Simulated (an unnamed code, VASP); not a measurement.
# ZnSe: VASP beside the unnamed code

Wanted: the spread between two codes on one cell, functional and k mesh. The cell is generated by rule, not measured, and may not be a known phase. The structure shown is the end of the unnamed-code relaxation below.

Program: the unnamed code. Level of theory: plane waves, with VASP 6.6.1 beside it; PBE. Results are calculated unless marked as measured.

## 1. The structure

It takes space group I-4m2 (No. 119, tetragonal). The conventional cell has a = 4.059 Å, b = 4.059 Å, c = 5.723 Å, α = 90.00°, β = 90.00°, γ = 90.00°. Zn has 4 Se at 2.48 Å nearest. Nearest to Se lie 4 Zn at 2.48 Å. Farther neighbours and most contacts between anions are not listed.

## 2. The unnamed code: relaxation, PBE

The unnamed code runs on its default PAW (the set named soft_2) files.

This run makes the geometry at which the two programs are then compared.

Contents of input.yaml:

```yaml
crystal:
  lattice:
    - [4.059, 0.0, 0.0]
    - [0.0, 4.059, 0.0]
    - [0.0, 0.0, 5.7397950052]
  atoms:
    - { symbol: Zn, position: [0.0, 0.0, 0.0] }
    - { symbol: Se, position: [0.5, 0.0, 0.25] }
    - { symbol: Zn, position: [0.5, 0.5, 0.5] }
    - { symbol: Se, position: [0.0, 0.5, 0.75] }
kpoints:
  mp_grid: { grid: [6, 6, 4] }
scf:
  occupations: { method: fixed }
  max_iter: 120
hamiltonian:
  xc: pbe
output: {}
relax:
  f_tol: 0.01
  max_steps: 40
  cell: { fix: [a, b, angles] }
```

Command:

```bash
$ dft run input.yaml --threads 4 --pin off --max-ram 8192MiB --backend cpu --events-out ev --progress --plain --runs-dir out
```

Numbers of over 12 decimals in the logs are rounded to 6 here.

What it wrote:

```text
Engine: dft, aarch64-unknown-linux-gnu
Pseudopotentials: kind: paw
Pseudopotential: Zn, paw, valence charge 12, recommended cutoff 420 eV (normal), Zn.paw
Pseudopotential: Se, paw, valence charge 16, recommended cutoff 420 eV (normal), Se.paw
Functional definition: PBE
  parameter kappa = 0.804
  parameter beta = 0.066725
  exchange = pbe_x(kappa = kappa, mu = beta*pi^2/3)
  correlation = pbe_c(beta = beta)
Crystal: 4 atoms, lattice volume = 94.566 Å³
Basis set: ecut = 420 eV, 1875 PW (Γ), exchange–correlation on 60×60×80 points (8 copies of the dense FFT grid, shifted against one another)
Bands: 34, of which v1, the nominal top of the filled ones, is band 28 counted from 1 (27 counted from 0)
Symmetry: 16 space group operations
Space group: I-4m2 (ITA 119), of the structure as read, at distance tolerance 4.6e-5 Å
k-points: 30 of 144 (time reversal used)
Non-local potential: Zn, projectors of the file, l = 0: 2, l = 1: 2, l = 2: 3, l = 3: 1
Non-local potential: Se, projectors of the file, l = 0: 2, l = 1: 2, l = 2: 3, l = 3: 1
PAW form: soft (Blöchl's): semilocal exchange-correlation on the pseudo side does not see the compensation charge
PAW one-centre angular grid: Zn, 590 points (default); XC on 64 Gauss nodes
PAW one-centre angular grid: Se, 590 points (default); XC on 64 Gauss nodes
Initial density: superposition of atomic densities (neutral atoms: chi_scale 0, normalization atom), corrected by the library's trained network
Initial wavefunctions: pseudopotential atomic-orbital guess
Functional: x = pbe(κ = 0.804, μ = 0.219515), c = pbe(β = 0.066725)
SCF iter   1: F=—  HF=-17579.069688 eV  |F-HF|=—  |Δ(HF+E_count)|=         —  Δρ=7.41e-4  dr2=8.51e-4  ethr=1.77e-3  ⟨swp⟩=4.9  Hψ=3766  notcnv=0  defer=111
preconditioner: auto → Resta (q_TF=auto, 2.500 Å⁻¹)  ε∞=5.4  [insulator: Δε(μ)=1.130 eV  Ē_g=10.985 eV  n_scr=28 (ndim 8)  ℏωp=22.9 eV  f_vac=0.131  ε∞_Penn≈5.4]
SCF iter   2: F=—  HF=-17579.069497 eV  |F-HF|=—  |Δ(HF+E_count)|=   1.91e-4  Δρ=4.73e-4  dr2=3.15e-4  ethr=1.52e-6  ⟨swp⟩=2.0  Hψ=1549  notcnv=0  defer=120
SCF iter   3: F=—  HF=-17579.069558 eV  |F-HF|=—  |Δ(HF+E_count)|=   6.18e-5  Δρ=3.85e-4  dr2=6.80e-5  ethr=5.63e-7  ⟨swp⟩=2.0  Hψ=1563  notcnv=0  defer=90
automatic band count: iteration 3 solves 33 bands in place of 34: the levels show a gap, and the empty bands left out lie too high to hold charge; the band table lists the bands solved (type scf.n_extra_bands for more)
SCF iter   4: F=—  HF=-17579.069518 eV  |F-HF|=—  |Δ(HF+E_count)|=   4.03e-5  Δρ=1.04e-4  dr2=9.38e-6  ethr=1.22e-7  ⟨swp⟩=2.0  Hψ=1443  notcnv=0  defer=27
SCF iter   5: F=—  HF=-17579.069527 eV  |F-HF|=—  |Δ(HF+E_count)|=   8.67e-6  Δρ=4.35e-5  dr2=3.83e-6  ethr=1.68e-8  ⟨swp⟩=3.0  Hψ=1793  notcnv=0  defer=29
SCF iter   6: F=—  HF=-17579.069529 eV  |F-HF|=—  |Δ(HF+E_count)|=   1.93e-6  Δρ=1.47e-5  dr2=3.19e-7  ethr=6.84e-9  ⟨swp⟩=2.0  Hψ=1799  notcnv=0  defer=49
SCF iter   7: F=-17579.069529 eV  HF=-17579.069529 eV  |F-HF|=7.15e-8  |Δ(HF+E_count)|=   4.56e-7  Δρ=4.69e-6  dr2=3.97e-8  ethr=1.79e-10  ⟨swp⟩=4.3  Hψ=3676  notcnv=0
SCF 1 converged in 7 iterations: F = -17579.069529 eV  dr2 = 3.97e-8
  greatest PAW one-centre occupation: 1.000 electrons in one spin orbital (limit 2), on the Se atom at site 3 (counted from 0), in its partial waves of l = 2
relax step   1: F+E_penalty+E_count = -17579.06952926 eV  Δ(F+E_penalty+E_count) = +0.000e0 eV  max|allowed force component| = 1.227e-16 eV/Å  Δτ_max = 0.0000 Å  P = -0.211 GPa  Ω = 94.566 Å³  fix = [a, b, alpha, beta, gamma]  reactions: a -0.199, b -0.199 GPa  (7 SCF iters, dr2 threshold 1.00e-7 eV, accepted)
[...]
relax step   2: F+E_penalty+E_count = -17579.06979217 eV  Δ(F+E_penalty+E_count) = -2.629e-4 eV  max|allowed force component| = 6.939e-17 eV/Å  Δτ_max = 0.0000 Å  P = -0.085 GPa  Ω = 94.353 Å³  energy of the carried Pulay correction = +6.774e-5 eV  fix = [a, b, alpha, beta, gamma]  reactions: a -0.099, b -0.099 GPa  (4 SCF iters, dr2 threshold 1.39e-7 eV, accepted)
[...]
relax step   3: F+E_penalty+E_count = -17579.06982689 eV  Δ(F+E_penalty+E_count) = -3.472e-5 eV  max|allowed force component| = 5.551e-17 eV/Å  Δτ_max = 0.0000 Å  P = -0.044 GPa  Ω = 94.284 Å³  energy of the carried Pulay correction = +8.983e-5 eV  fix = [a, b, alpha, beta, gamma]  reactions: a -0.066, b -0.066 GPa  (5 SCF iters, dr2 threshold 8.41e-9 eV, accepted)
[...]
relax step   4: F+E_penalty+E_count = -17579.06974320 eV  Δ(F+E_penalty+E_count) = +8.369e-5 eV  max|allowed force component| = 4.575e-17 eV/Å  Δτ_max = 0.0000 Å  P = -0.044 GPa  Ω = 94.284 Å³  fix = [a, b, alpha, beta, gamma]  reactions: a -0.066, b -0.066 GPa  stress off target by 2.82e-4 GPa on what of the cell is left free  SCF on the basis re-selected at this cell (its energy is not comparable with the rows above)  (5 SCF iters)
basis re-selected at this cell: Δ(F+E_penalty+E_count) = +8.369e-5 eV, ΔP = -0.000 GPa vs the last step (what re-selecting the basis moved, of the pressure what is left beyond the Pulay correction that the steps carried, after the strain that the cell walked since its last selection, with what the two solves' SCF thresholds leave and, on support functions, any second-order correction that the steps lacked; it is no m [...]
SCF converged after 5 iterations
Free energy (F): -17579.069743 eV
Harris-Foulkes:  -17579.069743 eV  (|F-HF|=6.91e-11)
Internal energy: -17579.069743 eV  (E = F + TS)
E sigma→0 (E₀):  -17579.069743 eV
Fermi energy:    6.313434 eV
--- Per-component energies (eV) ---
  E_band       = -783.956426
  E_kinetic    = 498.647548
  E_local      = -8887.183008  (includes V_loc(G=0)·N_el)
  E_nonlocal   = 37.409680
  E_hartree    = 4112.148464
  E_xc         = -482.031764
  E_vxc        = -299.275200  (∫ρ·V_xc dr)
  E_paw        = -7479.577181  (= ΣΔE_a)
  E_vpaw       = -357.850312  (= ΣTr[D̂ρ^β])
  E_aug_tail   = -0.001864  (compensation charges beyond the density's cutoff)
  E_ewald      = -5378.481617
  E_smearing   = -0.000000  (= −TS)
  E_closure    = -0.000000  (closes the sum)
  Σ components = -17579.069743   (vs F -17579.069743, Δ=0.00e0)
--- Forces (eV/Å), atoms counted from 1 ---
  atom   1  Zn     0.00000000    -0.00000000     0.00000000
  atom   2  Se    -0.00000000     0.00000000    -0.00000000
  atom   3  Zn     0.00000000    -0.00000000     0.00000000
  atom   4  Se    -0.00000000     0.00000000    -0.00000000
  max |Σ_I F_I| component: 1.09e-16 eV/Å
--- Stress (GPa, compression-positive) ---
       -0.065677       0.000000       0.000000
        0.000000      -0.065677       0.000000
        0.000000       0.000000      -0.000282
  P = ⅓ Tr σ = -0.0439 GPa (-0.439 kbar)
--- Relaxed structure (3 steps of the walk, 3 accepted, 1 SCFs on fresh bases) ---
  F+E_penalty+E_count = -17579.06974320 eV   max|allowed force component| = 4.575e-17 eV/Å   (the final SCF, on the basis selected at the relaxed cell)
  cell:  # Å, volume = 94.2841 Å³
    - [4.059, 0, 0]
    - [0, 4.059, 0]
    - [0, 0, 5.722693]
  atoms:
    - { symbol: Zn, position: [0, 0, 0] }
    - { symbol: Se, position: [0.500000, 0, 0.25] }
    - { symbol: Zn, position: [0.500000, 0.500000, 0.5] }
    - { symbol: Se, position: [0, 0.500000, 0.750000] }
```

Elapsed: 5.8 s, on 4 threads of Arm Neoverse V2, shared host; peak memory 0.4 GiB.

In the SCF lines HF is the Harris–Foulkes energy and dr2 the Hartree energy of the density residual, in eV; the loop may stop once dr2 is under the threshold and the program's other checks hold. Hψ counts applications of the Hamiltonian.

## 3. VASP: single point, PBE

The same cell, functional and mesh now go to VASP, with its own data sets.

Lines of VASP's logs that name or quote its potential files are left out.

Contents of INCAR:

```
SYSTEM = ZnSe
PREC = Accurate
ENCUT = 500
EDIFF = 1E-06
NELM = 120
ISMEAR = 0
SIGMA = 0.01
LREAL = .FALSE.
ALGO = Normal
GGA = PE
NBANDS = 24
LORBIT = 11
LWAVE = .FALSE.
LCHARG = .FALSE.
ISIF = 2
LASPH = .TRUE.
GGA_COMPAT = .FALSE.
EFERMI = MIDGAP
```

Contents of POSCAR:

```
ZnSe
1.0
    4.0590000000      0.0000000000      0.0000000000
    0.0000000000      4.0590000000      0.0000000000
    0.0000000000      0.0000000000      5.7226931919
Zn Se
2 2
Direct
    0.0000000000      0.0000000000      0.0000000000
    0.5000000000      0.5000000000      0.5000000000
    0.5000000000      0.0000000000      0.2500000000
    0.0000000000      0.5000000000      0.7500000000
```

Contents of KPOINTS:

```
Automatic mesh
0
Gamma
6 6 4
0 0 0
```

Potentials, in the order of the species: Zn and Se (PBE family, release 64).

Command:

```bash
$ mpirun -np 1 vasp_std
```

What it wrote:

```text
[banner, memory and clock lines left out]
running    1 mpi-ranks, on    1 nodes
 distrk:  each k-point on    1 cores,    1 groups
 distr:  one band on    1 cores,    1 groups

 POSCAR found type information on POSCAR ZnSe
 POSCAR found :  2 types and       4 ions
 LDA part: xc-table for (Slater+PW92), standard interpolation
 POSCAR, INCAR and KPOINTS ok, starting setup
 FFT: planning ... GRIDC
 FFT: planning ... GRID_SOFT
 FFT: planning ... GRID
 WAVECAR not read
 entering main loop
       N       E                     dE             d eps       ncg     rms          rms(c)
DAV:   1     0.220803924236E+03    0.22080E+03   -0.16860E+04  1440   0.165E+03
DAV:   2     0.557772326167E+01   -0.21523E+03   -0.20880E+03  1600   0.341E+02
DAV:   3    -0.123645199631E+02   -0.17942E+02   -0.17838E+02  1768   0.100E+02
DAV:   4    -0.126403011289E+02   -0.27578E+00   -0.27569E+00  1584   0.132E+01
DAV:   5    -0.126423569195E+02   -0.20558E-02   -0.20556E-02  1776   0.103E+00    0.631E+00
DAV:   6    -0.120772240892E+02    0.56513E+00   -0.13967E+00  2048   0.307E+01    0.486E+00
DAV:   7    -0.120610527625E+02    0.16171E-01   -0.73521E-01  1584   0.527E+00    0.194E+00
DAV:   8    -0.120611133210E+02   -0.60558E-04   -0.17603E-02  1672   0.171E+00    0.611E-01
DAV:   9    -0.120615390921E+02   -0.42577E-03   -0.47101E-03  1848   0.112E+00    0.107E-01
DAV:  10    -0.120616480309E+02   -0.10894E-03   -0.60254E-04  1624   0.368E-01    0.520E-02
DAV:  11    -0.120617709809E+02   -0.12295E-03   -0.21755E-04  1560   0.943E-02    0.113E-02
DAV:  12    -0.120617759261E+02   -0.49451E-05   -0.10695E-05  2048   0.471E-02    0.609E-03
DAV:  13    -0.120617771759E+02   -0.12499E-05   -0.67354E-06  1528   0.209E-02    0.226E-03
DAV:  14    -0.120617771192E+02    0.56763E-07   -0.27684E-07  1016   0.584E-03
   1 F= -.12061777E+02 E0= -.12061777E+02  d E =0.000000E+00
```

Parts of OUTCAR (step 3):

```text
ion  position               nearest neighbor table
   1  0.000  0.000  0.000-   3 2.48   4 2.48   4 2.48   3 2.48
   2  0.500  0.500  0.500-   3 2.48   4 2.48   3 2.48   4 2.48
   3  0.500  0.000  0.250-   1 2.48   2 2.48   2 2.48   1 2.48
   4  0.000  0.500  0.750-   1 2.48   2 2.48   1 2.48   2 2.48

  LATTYP: Found a simple tetragonal cell.
 ALAT       =     4.0590000000
 C/A-ratio  =     1.4098776033

 Subroutine GETGRP returns: Found  8 space group operations
 (whereof  8 operations were pure point group operations)

The static configuration has the point symmetry D_2d.

 Found     30 irreducible k-points:

   k-points           NKPTS =     30   k-points in BZ     NKDIM =     30   number of bands    NBANDS=     24

   dimension x,y,z NGX =    30 NGY =   30 NGZ =   42
   dimension x,y,z NGXF=    60 NGYF=   60 NGZF=   84

   ENCUT  =  500.0 eV  36.75 Ry    6.06 a.u.   7.40  7.40 10.43*2*pi/ulx,y,z

   NELECT =      36.0000    total number of electrons

 k-points in reciprocal lattice and weights: Automatic mesh
   0.00000000  0.00000000  0.00000000       0.007
   0.16666667  0.00000000  0.00000000       0.028
   0.33333333  0.00000000  0.00000000       0.028
   0.50000000  0.00000000  0.00000000       0.014
   0.16666667  0.16666667  0.00000000       0.028
   0.33333333  0.16666667  0.00000000       0.056
   0.50000000  0.16666667  0.00000000       0.028
   0.33333333  0.33333333  0.00000000       0.028
   0.50000000  0.33333333  0.00000000       0.028
[...]
0.50000000  0.33333333  0.50000000       0.028
   0.50000000  0.50000000  0.50000000       0.007

 average (electrostatic) potential at core
       1 -37.3101       2 -37.3101       3 -56.1933       4 -56.1933

 E-fermi :   1.8973

 k-point     1 :       0.0000    0.0000    0.0000
  band No.  band energies     occupation
    ...
     14      -0.7540      2.00000
     15      -0.7540      2.00000
     16       1.3154      2.00000
     17       1.3154      2.00000
     18       1.3259      2.00000
     19       2.4687      0.00000
     20       4.3720      0.00000
     21       4.7562      0.00000
     22       7.1272      0.00000
     23       7.1284      0.00000
    ...

 k-point     2 :       0.1667    0.0000    0.0000
  band No.  band energies     occupation
    ...
     14      -1.3020      2.00000
     15      -0.5824      2.00000
     16      -0.0505      2.00000
     17       0.9350      2.00000
     18       1.2341      2.00000
     19       3.6450      0.00000
     20       4.7027      0.00000
     21       5.7945      0.00000
     22       6.8868      0.00000
     23       7.3086      0.00000
    ...

 k-point     3 :       0.3333    0.0000    0.0000
  band No.  band energies     occupation
    ...
     14      -1.6560      2.00000
     15      -1.6042      2.00000
     16      -0.1271      2.00000
     17      -0.0380      2.00000
     18       0.9515      2.00000
     19       4.7628      0.00000
     20       5.1411      0.00000
     21       7.0672      0.00000
     22       7.5281      0.00000
     23       7.8053      0.00000
    ...

  Total        0.0748508      0.0748508      0.1122141      0.0000000      0.0000000      0.0000000
  in kB        1.2719461      1.2719461      1.9068634      0.0000000      0.0000000      0.0000000
  external PRESSURE =       1.4835852 kB  Pullay stress =       0.0000000 kB

  energy-cutoff  :      500.00
  volume of cell :       94.28
      direct lattice vectors                 reciprocal lattice vectors
     4.059000000  0.000000000  0.000000000     0.246366100  0.000000000  0.000000000
     0.000000000  4.059000000  0.000000000     0.000000000  0.246366100  0.000000000
     0.000000000  0.000000000  5.722693192     0.000000000  0.000000000  0.174742899

 POSITION                                       TOTAL-FORCE (eV/Angst)
 -----------------------------------------------------------------------------------
      0.00000      0.00000      0.00000        -0.000000      0.000000      0.000000
      2.02950      2.02950      2.86135         0.000000      0.000000      0.000000
      2.02950      0.00000      1.43067        -0.000000     -0.000000     -0.000000
      0.00000      2.02950      4.29202        -0.000000     -0.000000     -0.000000
 -----------------------------------------------------------------------------------
    total drift:                                0.000000      0.000000      0.000000

  FREE ENERGIE OF THE ION-ELECTRON SYSTEM (eV)
  ---------------------------------------------------
  free  energy   TOTEN  =       -12.0617771192 eV

  energy  without entropy=      -12.0617771192  energy(sigma->0) =      -12.06177712

 total charge
# of ion       s       p       d       tot
------------------------------------------
    1        0.526   0.420   9.783  10.729
    2        0.526   0.420   9.783  10.729
    3        1.438   2.409   0.027   3.874
    4        1.438   2.409   0.027   3.874
--------------------------------------------------
tot          3.928   5.659  19.620  29.207

[... 3 further parts left out ...]
```

The run ends at a pressure of 0.15 GPa.

## 4. Side by side

Known differences besides the potentials themselves: fixed occupations in the unnamed code, narrow Gaussian smearing in VASP; the data sets hold 56 valence electrons in the unnamed code (on its default PAW (the set named soft_2) files) and 36 in VASP; the cutoff is 420 eV in the unnamed code and 500 eV in VASP; the unnamed code's pressure holds a Pulay correction, VASP's none. Total energies have different zeros and are not compared.

The two programs side by side:

| quantity | unnamed code | VASP | difference |
| --- | --- | --- | --- |
| pressure (GPa) | -0.04 | 0.15 | -0.19 |
| gap on the k mesh (eV) | 1.142 | 1.143 | -0.001 |

A gap on the mesh is an upper bound, since the band edges may lie between its points.

## 5. Summary of results

```yaml
difference_in_gap_on_the_k_mesh_single_point_pbe: -0.0011 eV
```

The difference in gap on the k mesh is -0.0011 eV (single point, PBE), within the 0.08 eV picked in this series as the mark of a large difference. The data sets hold unlike numbers of valence electrons (56 in the unnamed code and 36 in VASP), so part of the differences may come from the potentials. How closely two codes agree says nothing of how well the functional describes the real material.

[Lines on the potential files, build, host, timing and source positions are cut from VASP's logs without a mark.]

[Logs are printed without paths, hosts, clocks, repeated set-up lines and the standing remarks that a program may print on its own settings, such as how far it seeks lower states.]

[Hosts, paths, dates, database ids (printed as entryN), source tags and the programs' standing remarks are cut or masked in the printed files.]

[VASP runs that did not converge can be left out without a line of their own.]
